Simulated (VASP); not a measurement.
# CdF2 (R-3m) in VASP: notebook, part 2 of 2

VASP 6.6.1.

### 3 Single point, PBE

This run uses another cell than the first one, of 13.82 Å³/atom.

File INCAR:

```
PREC = Accurate ; ENCUT = 520
EDIFF = 1E-6 ; ISMEAR = 0
SIGMA = 0.01 ; LREAL = False
LASPH = True ; NELM = 100
ALGO = Normal ; ISIF = 2
LWAVE = False ; LCHARG = False
GGA = PE ; NBANDS = 49
```

File KPOINTS:

```
regular mesh
0
Gamma
  8 8 4
```

File POSCAR:

```
CdF2
1.0
    3.8890000000      0.0000000000      0.0000000000
   -1.9445000000      3.3679727953      0.0000000000
    0.0000000000      0.0000000000      9.4969842603
F Cd
6 3
Direct
    0.0000000000      0.0000000000      0.0000000000
    0.6666666667      0.3333333333      0.1666666667
    0.3333333333      0.6666666667      0.3333333333
    0.0000000000      0.0000000000      0.5000000000
    0.6666666667      0.3333333333      0.6666666667
    0.3333333333      0.6666666667      0.8333333333
    0.3333333333      0.6666666667      0.0833333333
    0.6666666667      0.3333333333      0.4166666667
    0.0000000000      0.0000000000      0.7500000000
```

Potentials or basis: VASP PAW PBE potentials, release 64 (F, Cd).

On the command line:

```sh
cat potpaw_PBE.64/F/POTCAR potpaw_PBE.64/Cd/POTCAR > POTCAR
mpirun -np 1 vasp_std > vasp.out
```

OUTCAR:

```text
PREC = Accurate
   ENCUT = 520
   EDIFF = 1E-6
   ISMEAR = 0
   LREAL = False
   LASPH = True
   NELM = 100
   ISIF = 2
   GGA = PE

 ion  position               nearest neighbor table
   1  0.000  0.000  0.000-   9 2.37   7 2.38   7 2.38   7 2.38
   2  0.667  0.333  0.167-   8 2.37   7 2.38   7 2.38   7 2.38
   3  0.333  0.667  0.333-   7 2.37   8 2.38   8 2.38   8 2.38
   4  0.000  0.000  0.500-   9 2.37   8 2.38   8 2.38   8 2.38
   5  0.667  0.333  0.667-   8 2.37   9 2.38   9 2.38   9 2.38
   6  0.333  0.667  0.833-   7 2.37   9 2.38   9 2.38   9 2.38
   7  0.333  0.667  0.083-   3 2.37   6 2.37   1 2.38   2 2.38   1 2.38   2 2.38   1 2.38   2 2.38

   8  0.667  0.333  0.417-   2 2.37   5 2.37   4 2.38   3 2.38   4 2.38   3 2.38   4 2.38   3 2.38

   9  0.000  0.000  0.750-   1 2.37   4 2.37   5 2.38   6 2.38   6 2.38   5 2.38   5 2.38   6 2.38

  LATTYP: Found a hexagonal cell.
 ALAT       =     3.8890000000
 C/A-ratio  =     2.4420118952

  Lattice vectors:

 A1 = (   3.8890000000,   0.0000000000,   0.0000000000)
 A2 = (  -1.9445000000,   3.3679727953,   0.0000000000)
 A3 = (   0.0000000000,   0.0000000000,   9.4969842603)

Analysis of symmetry for initial positions (statically):
=====================================================================
 Subroutine PRICEL returns following result:

  LATTYP: Found a trigonal (rhomboedric) cell.
 ALAT       =     3.8810890950
 COS(alpha) =     0.4979596016

  Lattice vectors:

 A1 = (   1.9444999996,   1.1226575987,  -3.1656614207)
 A2 = (   0.0000000002,  -2.2453151970,  -3.1656614198)
 A3 = (  -1.9444999998,   1.1226575983,  -3.1656614198)

   3 primitive cells build up your supercell.

 Routine SETGRP: Setting up the symmetry group for a
 hexagonal supercell.

 Subroutine GETGRP returns: Found 12 space group operations
 (whereof  6 operations were pure point group operations)
 out of a pool of 24 trial point group operations.

The static configuration has the point symmetry C_3v.
 The point group associated with its full space group is D_3d.

Analysis of symmetry for dynamics (positions and initial velocities):
=====================================================================
 Subroutine PRICEL returns following result:

  LATTYP: Found a trigonal (rhomboedric) cell.
 ALAT       =     3.8810890950
 COS(alpha) =     0.4979596016

  Lattice vectors:

 A1 = (   1.9444999996,   1.1226575987,  -3.1656614207)
 A2 = (   0.0000000002,  -2.2453151970,  -3.1656614198)
 A3 = (  -1.9444999998,   1.1226575983,  -3.1656614198)

   3 primitive cells build up your supercell.

 Routine SETGRP: Setting up the symmetry group for a
 hexagonal supercell.

 Subroutine GETGRP returns: Found 12 space group operations
 (whereof  6 operations were pure point group operations)
 out of a pool of 24 trial point group operations.

The dynamic configuration has the point symmetry C_3v.
 The point group associated with its full space group is D_3d.
[... 53 lines left out ...]

 Found     35 irreducible k-points:

 Following reciprocal coordinates:
            Coordinates               Weight
  0.000000  0.000000  0.000000      1.000000
  0.125000 -0.000000  0.000000      6.000000
  0.250000 -0.000000  0.000000      6.000000
  0.375000 -0.000000  0.000000      6.000000
  0.500000 -0.000000  0.000000      3.000000
  0.125000  0.125000  0.000000      6.000000
[... 16 lines left out ...]
 -0.125000  0.500000  0.250000     12.000000
  0.250000  0.250000  0.250000     12.000000
 [... further k-points ...]
   k-points           NKPTS =     35   k-points in BZ     NKDIM =     35   number of bands    NBANDS=     49
   number of dos      NEDOS =    301   number of ions     NIONS =      9
   total plane-waves  NPLWV =  64800
   dimension x,y,z NGX =    30 NGY =   30 NGZ =   72
   dimension x,y,z NGXF=    60 NGYF=   60 NGZF=  144
   ions per type =               6   3
   NGX,Y,Z   is equivalent  to a cutoff of  12.82, 12.82, 12.60 a.u.
   NGXF,Y,Z  is equivalent  to a cutoff of  25.65, 25.65, 25.21 a.u.
 SYSTEM =  unknown system
   PREC   = accura    normal or accurate (medium, high low for compatibility)
   ISTART =      0    job   : 0-new  1-cont  2-samecut
   ICHARG =      2    charge: 1-file 2-atom 10-const
   ISPIN  =      1    spin polarized calculation?
   LNONCOLLINEAR =      F non collinear calculations
   LSORBIT =      F    spin-orbit coupling
   LASPH  =      T    aspherical Exc in radial PAW
   ENCUT  =  520.0 eV  38.22 Ry    6.18 a.u.   7.23  7.23 17.66*2*pi/ulx,y,z
   NELM   =    100;   NELMIN=  2; NELMDL= -5     # of ELM steps
   EDIFF  = 0.1E-05   stopping-criterion for ELM
   LREAL  =      F    real-space projection
   EDIFFG = 0.1E-04   stopping-criterion for IOM
   NSW    =      0    number of steps for IOM
   IBRION =     -1    ionic relax: 0-MD 1-quasi-New 2-CG
   NFREE  =      0    steps in history (QN), initial steepest desc. (CG)
   ISIF   =      2    stress and relaxation
   ISYM   =      2    0-nonsym 1-usesym 2-fastsym
   POTIM  = 0.5000    time-step for ionic-motion
   TEBEG  =    0.0;   TEEND  =   0.0 temperature during run
   PSTRESS=    0.0 pullay stress
   NELECT =      78.0000    total number of electrons
   NUPDOWN=      -1.0000    fix difference up-down
   EMIN   =  10.00;   EMAX   =-10.00  energy-range for DOS
   EFERMI =   0.00;   METHOD = LEGACY
   ISMEAR =     0;   SIGMA  =   0.01  broadening in eV -4-tet -1-fermi 0-gaus
   EFERMI_NEDOS =   21; number of points for ismear=-14 and -15
   IALGO  =     38    algorithm
   IMIX   =      4    mixing-type and parameters
     AMIX     =   0.40;   BMIX     =  1.00
     AMIX_MAG =   1.60;   BMIX_MAG =  1.00
  volume/ion in A,a.u.               =      13.82        93.27
  Fermi-wavevector in a.u.,A,eV,Ry     =   1.401228  2.647938 26.714240  1.963441
  Thomas-Fermi vector in A             =   2.524111
   LORBIT       =      0    0 simple, 1 ext, 2 COOP (PROOUT), +10 PAW based schemes
   GGA     = PE    functional components
   LHFCALC =     F    Hartree Fock is set to
   AEXX    =    0.0000 exact exchange contribution
   IVDW    =     0    specifies the selected vdW correction
   LEPSILON=     F    determine dielectric tensor
   LRPA    =     F    only Hartree local field effects (RPA)
 non-spin polarized calculation
 Gauss-broadening in eV      SIGMA  =   0.01
  energy-cutoff  :      520.00
  volume of cell :      124.39
 maximum number of plane-waves:      3389
 NGX is ok and might be reduce to    30
   NGX = 15   NGY = 15   NGZ = 35

 number of electron      77.9999909 magnetization

 Free energy of the ion-electron system (eV)
  ---------------------------------------------------
  ext. energy  EPLUGINS =         0.00000000
  ---------------------------------------------------
  free energy    TOTEN  =       -32.71838014 eV

  energy without entropy =      -32.71838014  energy(sigma->0) =      -32.71838014

 E-fermi :  -1.6882     XC(G=0): -10.0972

 val. band max:       -1.7327565205   @ k =   0.2500   0.2500   0.5000
 cond. band min:       1.1282075861   @ k =   0.0000   0.0000   0.0000
 fundamental gap:      2.8609641065
 Fermi energy:        -1.6881666021

 k-point     1 :       0.0000    0.0000    0.0000
  band No.  band energies     occupation
      1     -22.2321      2.00000
      2     -21.9678      2.00000
      3     -21.9678      2.00000
      4     -21.5127      2.00000
      5     -21.5127      2.00000
      6     -21.2795      2.00000
[... 1237 lines left out ...]
     48      10.5987      0.00000
     49      10.6695      0.00000

 [... further k-points ...]

------------------------ aborting loop because EDIFF is reached ----------------------------------------

  FORCE on cell =-STRESS in cart. coord.  units (eV):
  Direction    XX          YY          ZZ          XY          YZ          ZX
  --------------------------------------------------------------------------------------
  -------------------------------------------------------------------------------------
  Total       -0.1541682     -0.1541682     -0.0610652      0.0000000     -0.0000000      0.0000000
  in kB       -1.9856974     -1.9856974     -0.7865247      0.0000000     -0.0000000      0.0000000
  external PRESSURE =      -1.5859732 kB  Pullay stress =       0.0000000 kB

 VOLUME and BASIS-vectors are now :
 -----------------------------------------------------------------------------
  energy-cutoff  :      520.00
  volume of cell :      124.39
      direct lattice vectors                 reciprocal lattice vectors
     3.889000000  0.000000000  0.000000000     0.257135510  0.148457256  0.000000000
    -1.944500000  3.367972795  0.000000000     0.000000000  0.296914512  0.000000000
     0.000000000  0.000000000  9.496984260     0.000000000  0.000000000  0.105296584

 POSITION                                       TOTAL-FORCE (eV/Angst)
 -----------------------------------------------------------------------------------
      0.00000      0.00000      0.00000        -0.000000     -0.000000      0.004635
      1.94450      1.12266      1.58283         0.000000     -0.000000     -0.004635
     -0.00000      2.24532      3.16566        -0.000000     -0.000000      0.004635
      0.00000      0.00000      4.74849         0.000000     -0.000000     -0.004635
      1.94450      1.12266      6.33132        -0.000000      0.000000      0.004635
     -0.00000      2.24532      7.91415         0.000000      0.000000     -0.004635
     -0.00000      2.24532      0.79142         0.000000      0.000000      0.000000
      1.94450      1.12266      3.95708        -0.000000      0.000000      0.000000
      0.00000      0.00000      7.12274         0.000000      0.000000      0.000000
 -----------------------------------------------------------------------------------
    total drift:                               -0.000000      0.000000      0.000000

  FREE ENERGIE OF THE ION-ELECTRON SYSTEM (eV)
  ---------------------------------------------------
  free  energy   TOTEN  =       -32.7183801372 eV

  energy  without entropy=      -32.7183801372  energy(sigma->0) =      -32.71838014
```

It took 1.7 min on 1 thread of AMD EPYC 9R45 (Zen 5), shared host; peak memory 0.3 GiB.

What came out:

* Free energy: -32.7184 eV
* Pressure: -0.2 GPa
* Largest force: 0.005 eV/Å
* Band gap on the k mesh: 2.86 eV

Forces in eV/Å, atoms in the order of the input:
```
F    0.000  0.000  0.005
F    0.000  0.000 -0.005
F    0.000  0.000  0.005
F    0.000  0.000 -0.005
F    0.000  0.000  0.005
F    0.000  0.000 -0.005
Cd   0.000  0.000  0.000
Cd   0.000  0.000  0.000
Cd   0.000  0.000  0.000
```

Levels at points of the mesh, in eV from the valence-band top:
```tsv
k point	band 36	band 37	band 38	band 39	band 40	band 41	band 42	band 43
(0.00, 0.00, 0.00)	-0.46	-0.46	-0.46	-0.46	2.86	5.59	5.59	9.86
(0.50, 0.00, 0.00)	-0.34	-0.34	-0.08	-0.08	6.81	6.81	7.52	9.33
(0.00, 0.00, 0.50)	-0.52	-0.52	-0.44	-0.44	3.80	3.80	6.75	8.97
(0.50, 0.00, 0.50)	-0.29	-0.29	-0.16	-0.16	6.73	7.16	7.16	8.95
```

A k mesh can miss the band edges.
